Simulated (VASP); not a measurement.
All values below come from PBE GGA with D4 dispersion, VASP's PBE PAW potentials (set 64) (plane waves; VASP).

The input files of a VASP run:

**INCAR**
```
SYSTEM = K2S
PREC = Accurate
ENCUT = 520
EDIFF = 1E-7
NELM = 100
ALGO = Normal
LREAL = .FALSE.
LASPH = .TRUE.
ISMEAR = 0
SIGMA = 0.05
GGA = PE
IVDW = 13
LWAVE = .FALSE.
LCHARG = .FALSE.
ISIF = 2
```

KPOINTS:
```
Regular mesh
0
G
5 5 5
```

**POSCAR**
```
K2S
1
    0.0000000000     3.7416855542     3.7416855542
    3.7416855542     0.0000000000     3.7416855542
    3.7416855542     3.7416855542     0.0000000000
K S
2 1
Direct
  0.2500000000   0.2500000000   0.2500000000
  0.7500000000   0.7500000000   0.7500000000
  0.0000000000   0.0000000000   0.0000000000
```

POTCAR, in this order: K_sv S (PBE.64 set). Program: vasp_std.

Output

**OSZICAR**
```
       N       E                     dE             d eps       ncg     rms          rms(c)
DAV:   1     0.150066105449E+03    0.15007E+03   -0.11136E+04   320   0.129E+03
DAV:   2     0.486665428502E+00   -0.14958E+03   -0.14619E+03   360   0.341E+02
DAV:   3    -0.106307515116E+02   -0.11117E+02   -0.11099E+02   616   0.731E+01
DAV:   4    -0.108644796504E+02   -0.23373E+00   -0.23368E+00   424   0.101E+01
DAV:   5    -0.108764218559E+02   -0.11942E-01   -0.11942E-01   520   0.142E+00    0.512E+00
DAV:   6    -0.948459179971E+01    0.13918E+01   -0.42845E+00   400   0.864E+00    0.449E+00
DAV:   7    -0.940374141736E+01    0.80850E-01   -0.10847E+00   416   0.380E+00    0.354E+00
DAV:   8    -0.942064263213E+01   -0.16901E-01   -0.22736E-01   368   0.205E+00    0.558E-01
DAV:   9    -0.941495346785E+01    0.56892E-02   -0.67990E-02   416   0.890E-01    0.525E-01
DAV:  10    -0.942037456567E+01   -0.54211E-02   -0.78774E-03   336   0.411E-01    0.985E-02
DAV:  11    -0.942057826153E+01   -0.20370E-03   -0.25612E-03   440   0.177E-01    0.404E-02
DAV:  12    -0.942085878462E+01   -0.28052E-03   -0.10412E-03   344   0.120E-01    0.499E-02
DAV:  13    -0.942084923861E+01    0.95460E-05   -0.83770E-05   512   0.312E-02    0.191E-02
DAV:  14    -0.942084791734E+01    0.13213E-05   -0.19894E-05   376   0.140E-02    0.219E-03
DAV:  15    -0.942084796665E+01   -0.49313E-07   -0.70874E-07   400   0.475E-03
   1 F= -.97014159E+01 E0= -.97014159E+01  d E =-.114411E-11
```

OUTCAR:
```
------------------------ aborting loop because EDIFF is reached ----------------------------------------
  Edisp (eV):   -0.28057
  FORCE on cell =-STRESS in cart. coord.  units (eV):
  Direction    XX          YY          ZZ          XY          YZ          ZX
  --------------------------------------------------------------------------------------
  Total      -0.36583    -0.36583    -0.36583     0.00000     0.00000     0.00000
  in kB      -5.59441    -5.59441    -5.59441     0.00000     0.00000     0.00000
  external pressure =       -5.59 kB  Pullay stress =        0.00 kB
  volume of cell :      104.77
      direct lattice vectors                 reciprocal lattice vectors
     0.000000000  3.741685554  3.741685554    -0.133629615  0.133629615  0.133629615
     3.741685554  0.000000000  3.741685554     0.133629615 -0.133629615  0.133629615
     3.741685554  3.741685554  0.000000000     0.133629615  0.133629615 -0.133629615
  FREE ENERGIE OF THE ION-ELECTRON SYSTEM (eV)
  ---------------------------------------------------
  free  energy   TOTEN  =        -9.7014158505 eV

  energy  without entropy=       -9.7014158505  energy(sigma->0) =       -9.70141585
```
(Selected blocks of OUTCAR.)

The compound is K2S in the antifluorite structure. This cell is one point of a volume scan, at 1.03 of the reference volume.
